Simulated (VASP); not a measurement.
# TlZnCl3 (perovskite type (invented)) (Pm-3m) in VASP: further runs, part 2 of 2

VASP 6.6.1. Earlier steps stand in the parts before.

## (4) Single point, PBE, non-collinear spin, zero start, spin-orbit coupling

This run uses another cell than the first one, of 21.76 Å³/atom.

INCAR reads:

```
PREC     = Accurate       # precision mode
ENCUT    = 520            # plane-wave cutoff, eV
EDIFF    = 1E-6           # SCF threshold, eV
ISMEAR   = 0              # smearing method
SIGMA    = 0.01           # smearing width, eV
LREAL    = False          # projectors in reciprocal space
LASPH    = True           # aspherical terms in the spheres
NELM     = 150            # most SCF steps
ALGO     = Normal         # electronic algorithm
ISIF     = 2              # what is computed and relaxed
LWAVE    = False          # write WAVECAR
LCHARG   = False          # write CHGCAR
MAGMOM   = 0 0 0 0 0 0 0 0 0 0 0 0 0 0 0 # initial moments
LORBIT   = 11             # projections on sites
LSORBIT  = True           # spin-orbit coupling
GGA_COMPAT= False        
LORBMOM  = True         
GGA      = PE             # functional
NBANDS   = 61             # bands
```

KPOINTS reads:

```
regular mesh
0
Gamma
  6 6 6
```

POSCAR reads:

```
TlZnCl3
1.0
    4.7740275097      0.0000000000      0.0000000000
    0.0000000000      4.7740275097      0.0000000000
    0.0000000000      0.0000000000      4.7740275097
Tl Zn Cl
1 1 3
Direct
    0.0000000000      0.0000000000      0.0000000000
    0.5000000000      0.5000000000      0.5000000000
    0.5000000000      0.5000000000      0.0000000000
    0.5000000000      0.0000000000      0.5000000000
    0.0000000000      0.5000000000      0.5000000000
```

Potentials or basis: VASP PAW PBE potentials, release 64 (Tl_d, Zn, Cl).

On the command line:

```console
$ cat potpaw_PBE.64/Tl_d/POTCAR potpaw_PBE.64/Zn/POTCAR potpaw_PBE.64/Cl/POTCAR > POTCAR
$ mpirun -np 1 vasp_ncl > vasp.out
```

OUTCAR:

```text
PREC = Accurate
   ENCUT = 520
   EDIFF = 1E-6
   ISMEAR = 0
   LREAL = False
   LASPH = True
   NELM = 150
   ISIF = 2
   LORBIT = 11
   LSORBIT = True
   GGA = PE

 ion  position               nearest neighbor table
   1  0.000  0.000  0.000-   3 3.38   4 3.38   5 3.38   4 3.38   5 3.38   3 3.38   5 3.38   5 3.38
                             3 3.38   4 3.38   4 3.38   3 3.38
   2  0.500  0.500  0.500-   3 2.39   4 2.39   5 2.39   3 2.39   4 2.39   5 2.39
   3  0.500  0.500  0.000-   2 2.39   2 2.39   1 3.38   1 3.38   1 3.38   1 3.38
   4  0.500  0.000  0.500-   2 2.39   2 2.39   1 3.38   1 3.38   1 3.38   1 3.38
   5  0.000  0.500  0.500-   2 2.39   2 2.39   1 3.38   1 3.38   1 3.38   1 3.38

  LATTYP: Found a simple cubic cell.
 ALAT       =     4.7740275097

  Lattice vectors:

 A1 = (   4.7740275097,   0.0000000000,   0.0000000000)
 A2 = (   0.0000000000,   4.7740275097,   0.0000000000)
 A3 = (   0.0000000000,   0.0000000000,   4.7740275097)

Analysis of symmetry for initial positions (statically):
=====================================================================
 Subroutine PRICEL returns:
 Original cell was already a primitive cell.

 Routine SETGRP: Setting up the symmetry group for a
 simple cubic supercell.

[... 1503 lines left out ...]
     0.0000000     0.0000000     0.0000000     0.0000000     0.0000000     0.0000000     0.0000000
[... 69 lines left out ...]
 l=   2
     0.0000000     0.0000000     0.0000000     0.0000000     0.0000000
     0.0000000     0.0000000     0.0000000     0.0000000     0.0000000
     0.0000000     0.0000000     0.0000000     0.0000000     0.0000000
     0.0000000     0.0000000     0.0000000     0.0000000     0.0000000
     0.0000000     0.0000000     0.0000000     0.0000000     0.0000000
 l=   3
     0.0000000     0.0000000     0.0000000     0.0000000     0.0000000     0.0000000     0.0000000
     0.0000000     0.0000000     0.0000000     0.0000000     0.0000000     0.0000000     0.0000000
     0.0000000     0.0000000     0.0000000     0.0000000     0.0000000     0.0000000     0.0000000
     0.0000000     0.0000000     0.0000000     0.0000000     0.0000000     0.0000000     0.0000000
     0.0000000     0.0000000     0.0000000     0.0000000     0.0000000     0.0000000     0.0000000
     0.0000000     0.0000000     0.0000000     0.0000000     0.0000000     0.0000000     0.0000000
     0.0000000     0.0000000     0.0000000     0.0000000     0.0000000     0.0000000     0.0000000

 total charge

# of ion       s       p       d       tot
------------------------------------------
    1        1.326   0.103   9.673  11.102
    2        0.422   0.393   9.862  10.678
    3        1.600   3.556   0.000   5.155
    4        1.600   3.556   0.000   5.155
    5        1.600   3.556   0.000   5.155
--------------------------------------------------
tot          6.548  11.163  19.535  37.246

 magnetization (x)

# of ion       s       p       d       tot
------------------------------------------
    1        0.000   0.000   0.000   0.000
    2        0.000   0.000   0.000   0.000
    3        0.000   0.000   0.000   0.000
    4        0.000  -0.000   0.000  -0.000
    5        0.000   0.000   0.000   0.000
--------------------------------------------------
tot          0.000  -0.000   0.000   0.000

 magnetization (y)

# of ion       s       p       d       tot
------------------------------------------
    1        0.000   0.000   0.000   0.000
    2        0.000   0.000   0.000   0.000
    3        0.000   0.000   0.000   0.000
    4       -0.000   0.000   0.000  -0.000
    5        0.000  -0.000   0.000  -0.000
--------------------------------------------------
tot          0.000   0.000   0.000   0.000

 magnetization (z)

# of ion       s       p       d       tot
------------------------------------------
    1        0.000  -0.000  -0.000  -0.000
    2        0.000   0.000   0.000   0.000
    3       -0.000   0.000   0.000   0.000
    4        0.000   0.000   0.000   0.000
    5        0.000  -0.000   0.000  -0.000
--------------------------------------------------
tot          0.000  -0.000  -0.000   0.000
```

It took 5.2 min on 1 thread of Intel Xeon Platinum 8259CL at 2.50GHz (Skylake/Cascade Lake), shared host; peak memory 0.5 GiB.

Results:

* Free energy: -13.8582 eV
* Pressure: 6.1 GPa
* Net moment: 0.00 μB per cell
* Valence electrons inside the program's atomic spheres: Tl 11.10; Zn 10.68; Cl 5.16

Moments on the atoms (μB; x, y, z):
```
Tl  0.00 0.00 0.00
Zn  0.00 0.00 0.00
Cl  0.00 0.00 0.00
Cl  0.00 0.00 0.00
Cl  0.00 0.00 0.00
```

Caveat: the cell stands under pressure.

## (5) The runs side by side

| level | potentials or basis | spin | cell | k mesh | smearing | gap on the mesh (eV) | pressure (GPa) |
| --- | --- | --- | --- | --- | --- | --- | --- |
| LDA | VASP PAW LDA potentials, release 64 (Tl_d, Zn, Cl) | off | a = 5.100 Å, 5 atoms | 4 × 4 × 4 | gaussian 0.1 eV | 0.95 | -6.5 |
| LDA | VASP PAW LDA potentials, release 64 (Tl_d, Zn, Cl) | off | a = 4.750 Å, 5 atoms | 6 × 6 × 6 | gaussian 0.01 eV | 1.64 | 0.9 |
| PBE | VASP PAW PBE potentials, release 64 (Tl_d, Zn, Cl) | non-collinear, zero start, SOC | a = 4.774 Å, 5 atoms | 6 × 6 × 6 | gaussian 0.01 eV | - | 6.1 |

Alike in all rows: task single point; cutoff (eV) 520.

Caveats: spin-orbit coupling is left out, which moves the levels of the heavy elements (at least some runs); the cell stands under tension (at least some runs); the cell stands under pressure (at least some runs).

Total energies depend on the potentials used, so only differences within one code and one set of settings carry meaning.
